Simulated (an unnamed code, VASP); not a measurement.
**Cross-check of CaO between VASP and the unnamed code**

Aim: how closely do two programs agree when they are given the same cell, functional and k mesh? The cell is taken from a series of runs on this material, whose earlier steps may have relaxed, scaled, displaced or heated it; both programs get it as it stands.

Main program and level: unnamed code; plane waves, with VASP 6.6.1 beside it; HSE06.

### 1. The starting structure

It takes space group Fm-3m (No. 225, cubic). Conventional cell: a = 4.767 Å, b = 4.767 Å, c = 4.767 Å, α = 90.00°, β = 90.00°, γ = 90.00°. Ca has 6 O at 2.38 Å nearest. O has 6 Ca at 2.38 Å nearest. Farther neighbours and most contacts between anions are not listed.

Coordinates:

```xyz
4
Lattice="3.3706 0.0000 0.0000 0.0000 3.3706 0.0000 0.0000 0.0000 4.7668" Properties=species:S:1:pos:R:3 pbc="T T T"
Ca    0.0000    0.0000    0.0000
Ca    1.6853    1.6853    2.3834
O     0.0000    0.0000    2.3834
O     1.6853    1.6853    0.0000
```

### 2. VASP: single point, HSE06

With cell and atoms fixed, the geometry can't cause a difference; cores, projectors, grids and the points listed under the comparison can.

Lines of VASP's logs that name or quote its potential files are left out.

The run reads the wave functions of an earlier VASP run, which isn't shown here.

Contents of INCAR:

```
SYSTEM = CaO
PREC = Accurate
ENCUT = 520
EDIFF = 1E-06
NELM = 100
ISMEAR = -1
SIGMA = 0.02
LREAL = .FALSE.
ALGO = Normal
LHFCALC = .TRUE.
AEXX = 0.25
GGA = PE
HFSCREEN = 0.208
LASPH = .TRUE.
NBANDS = 22
PRECFOCK = Fast
LORBIT = 11
LWAVE = .FALSE.
LCHARG = .FALSE.
KPAR = 8
ISIF = 2
```

Contents of POSCAR:

```
CaO
1.0
    3.3706090000      0.0000000000      0.0000000000
    0.0000000000      3.3706090000      0.0000000000
    0.0000000000      0.0000000000      4.7667620000
Ca O
2 2
Direct
    0.0000000000      0.0000000000      0.0000000000
    0.5000000000      0.5000000000      0.5000000000
    0.0000000000      0.0000000000      0.5000000000
    0.5000000000      0.5000000000      0.0000000000
```

Contents of KPOINTS:

```
Automatic mesh
0
Gamma
6 6 4
0 0 0
```

The projector-augmented-wave data sets are Ca_sv and O (PBE family, release 64).

Command:

```bash
$ mpirun -np 8 vasp_std
```

Numbers of over 12 decimals in the logs are rounded to 6 here.

Log:

```text
[banner, memory and clock lines left out]
running    8 mpi-ranks, on    1 nodes
 distrk:  each k-point on    1 cores,    8 groups
 distr:  one band on    1 cores,    1 groups

 POSCAR found type information on POSCAR CaO
 POSCAR found :  2 types and       4 ions
|                                                                             |
|           W    W    AA    RRRRR   N    N  II  N    N   GGGG   !!!           |
|           W    W   A  A   R    R  NN   N  II  NN   N  G    G  !!!           |
|           W    W  A    A  R    R  N N  N  II  N N  N  G       !!!           |
|           W WW W  AAAAAA  RRRRR   N  N N  II  N  N N  G  GGG   !            |
|           WW  WW  A    A  R   R   N   NN  II  N   NN  G    G                |
|           W    W  A    A  R    R  N    N  II  N    N   GGGG   !!!           |
|                                                                             |
|     For optimal performance we recommend to set                             |
|       NCORE = 2 up to number-of-cores-per-socket                            |
|     NCORE specifies how many cores store one orbital (NPAR=cpu/NCORE).      |
|     This setting can greatly improve the performance of VASP for DFT.       |
|     The default, NCORE=1 might be grossly inefficient on modern             |
|     multi-core architectures or massively parallel machines. Do your        |
|     Unfortunately you need to use the default for GW and RPA                |
|     calculations (for HF NCORE is supported but not extensively tested      |
|     yet).                                                                   |
|                                                                             |

 LDA part: xc-table for (Slater+PW92), standard interpolation
 found WAVECAR, reading the header
 POSCAR, INCAR and KPOINTS ok, starting setup
 FFT: planning ... GRIDC
 FFT: planning ... GRID_SOFT
 FFT: planning ... GRID
 reading WAVECAR
 the WAVECAR file was read successfully
 initial charge from wavefunction
 entering main loop
       N       E                     dE             d eps       ncg     rms          rms(c)
DAV:   1    -0.297487736356E+02   -0.29749E+02   -0.83487E-01  1454   0.781E+00    0.689E-01
DAV:   2    -0.297464067654E+02    0.23669E-02   -0.68605E-02  1756   0.230E+00    0.420E-01
DAV:   3    -0.297430196576E+02    0.33871E-02   -0.14289E-02  1606   0.104E+00    0.307E-01
DAV:   4    -0.297424588971E+02    0.56076E-03   -0.23544E-03  1878   0.358E-01    0.191E-01
DAV:   5    -0.297420615081E+02    0.39739E-03   -0.68803E-04  1904   0.184E-01    0.861E-02
DAV:   6    -0.297419796693E+02    0.81839E-04   -0.81014E-05  1602   0.773E-02    0.458E-02
DAV:   7    -0.297419457688E+02    0.33900E-04   -0.22781E-05  2046   0.409E-02    0.291E-02
DAV:   8    -0.297419378039E+02    0.79649E-05   -0.80241E-06  1596   0.235E-02    0.181E-02
DAV:   9    -0.297419358380E+02    0.19659E-05   -0.24812E-06  1290   0.132E-02    0.104E-02
DAV:  10    -0.297419355350E+02    0.30301E-06   -0.67821E-07   954   0.793E-03
   1 F= -.29741936E+02 E0= -.29741936E+02  d E =-.394026E-12
```

Parts of OUTCAR (step 2):

```text
ion  position               nearest neighbor table
   1  0.000  0.000  0.000-   4 2.38   4 2.38   4 2.38   4 2.38   3 2.38   3 2.38
   2  0.500  0.500  0.500-   3 2.38   3 2.38   3 2.38   3 2.38   4 2.38   4 2.38
   3  0.000  0.000  0.500-   2 2.38   2 2.38   2 2.38   2 2.38   1 2.38   1 2.38
   4  0.500  0.500  0.000-   1 2.38   1 2.38   1 2.38   1 2.38   2 2.38   2 2.38

  LATTYP: Found a simple tetragonal cell.
 ALAT       =     3.3706090000
 C/A-ratio  =     1.4142138705

 Subroutine GETGRP returns: Found 16 space group operations
 (whereof 16 operations were pure point group operations)

The static configuration has the point symmetry D_4h.

 Found     30 irreducible k-points:

   k-points           NKPTS =     30   k-points in BZ     NKDIM =    144   number of bands    NBANDS=     22

   dimension x,y,z NGX =    28 NGY =   28 NGZ =   36
   dimension x,y,z NGXF=    56 NGYF=   56 NGZF=   72

   ENCUT  =  520.0 eV  38.22 Ry    6.18 a.u.   6.27  6.27  8.86*2*pi/ulx,y,z

   NELECT =      32.0000    total number of electrons

 k-points in reciprocal lattice and weights: Automatic mesh
   0.00000000  0.00000000  0.00000000       0.007
   0.16666667  0.00000000  0.00000000       0.028
   0.33333333  0.00000000  0.00000000       0.028
   0.50000000  0.00000000  0.00000000       0.014
   0.16666667  0.16666667  0.00000000       0.028
   0.33333333  0.16666667  0.00000000       0.056
   0.50000000  0.16666667  0.00000000       0.028
   0.33333333  0.33333333  0.00000000       0.028
   0.50000000  0.33333333  0.00000000       0.028
[...]
0.50000000  0.33333333  0.50000000       0.028
   0.50000000  0.50000000  0.50000000       0.007

  exchange ACFDT corr.  =         0.00000000  see jH, gK, PRB 81, 115126

 average (electrostatic) potential at core
       1 -38.7903       2 -38.7903       3 -63.7247       4 -63.7247

 E-fermi :   1.9211

 k-point     1 :       0.0000    0.0000    0.0000
  band No.  band energies     occupation
    ...
     12       1.0102      2.00000
     13       1.0102      2.00000
     14       1.4264      2.00000
     15       1.4266      2.00000
     16       1.4266      2.00000
     17       6.7182      0.00000
     18       7.8688      0.00000
     19       9.6810      0.00000
     20       9.6810      0.00000
     21       9.6810      0.00000
    ...

 k-point     2 :       0.1667    0.0000    0.0000
  band No.  band energies     occupation
    ...
     12       0.4560      2.00000
     13       0.7430      2.00000
     14       0.7805      2.00000
     15       1.1042      2.00000
     16       1.2945      2.00000
     17       7.5240      0.00000
     18       8.6700      0.00000
     19       9.4835      0.00000
     20       9.9178      0.00000
     21      10.2586      0.00000
    ...

 k-point     3 :       0.3333    0.0000    0.0000
  band No.  band energies     occupation
    ...
     12      -0.3470      2.00000
     13       0.2075      2.00000
     14       0.3663      2.00000
     15       0.5201      2.00000
     16       0.9421      2.00000
     17       9.3306      0.00000
     18       9.3975      0.00000
     19      10.1084      0.00000
     20      10.5855      0.00000
     21      10.9432      0.00000
    ...

  Total        1.0669706      1.0669706      1.0686257      0.0000000     -0.0000000      0.0000000
  in kB       31.5662367     31.5662367     31.6152025      0.0000000     -0.0000000      0.0000000
  external PRESSURE =      31.5825586 kB  Pullay stress =       0.0000000 kB

  energy-cutoff  :      520.00
  volume of cell :       54.16
      direct lattice vectors                 reciprocal lattice vectors
     3.370609000  0.000000000  0.000000000     0.296682291  0.000000000  0.000000000
     0.000000000  3.370609000  0.000000000     0.000000000  0.296682291  0.000000000
     0.000000000  0.000000000  4.766762000     0.000000000  0.000000000  0.209786014

 POSITION                                       TOTAL-FORCE (eV/Angst)
 -----------------------------------------------------------------------------------
      0.00000      0.00000      0.00000        -0.000000     -0.000000      0.000000
      1.68530      1.68530      2.38338         0.000000      0.000000      0.000000
      0.00000      0.00000      2.38338        -0.000000     -0.000000      0.000000
      1.68530      1.68530      0.00000        -0.000000     -0.000000      0.000000
 -----------------------------------------------------------------------------------
    total drift:                               -0.000000      0.000000     -0.000000

  FREE ENERGIE OF THE ION-ELECTRON SYSTEM (eV)
  ---------------------------------------------------
  free  energy   TOTEN  =       -29.7419355350 eV

  energy  without entropy=      -29.7419355350  energy(sigma->0) =      -29.74193553

 total charge
# of ion       s       p       d       tot
------------------------------------------
    1        2.039   5.891   0.271   8.201
    2        2.039   5.891   0.271   8.201
    3        1.553   3.498   0.000   5.051
    4        1.553   3.498   0.000   5.051
--------------------------------------------------
tot          7.184  18.779   0.542  26.505

[... 3 further parts left out ...]
```

The run ends at a pressure of 3.16 GPa.

(Part 1 of 2 ends here.)

[Lines on the potential files, build, host, timing and source positions are cut from VASP's logs without a mark.]

[Logs are printed without paths, hosts, clocks, repeated set-up lines and the standing remarks that a program may print on its own settings, such as how far it seeks lower states.]

[Hosts, paths, dates, database ids (printed as entryN), source tags and the programs' standing remarks are cut or masked in the printed files.]

[VASP runs that did not converge can be left out without a line of their own.]
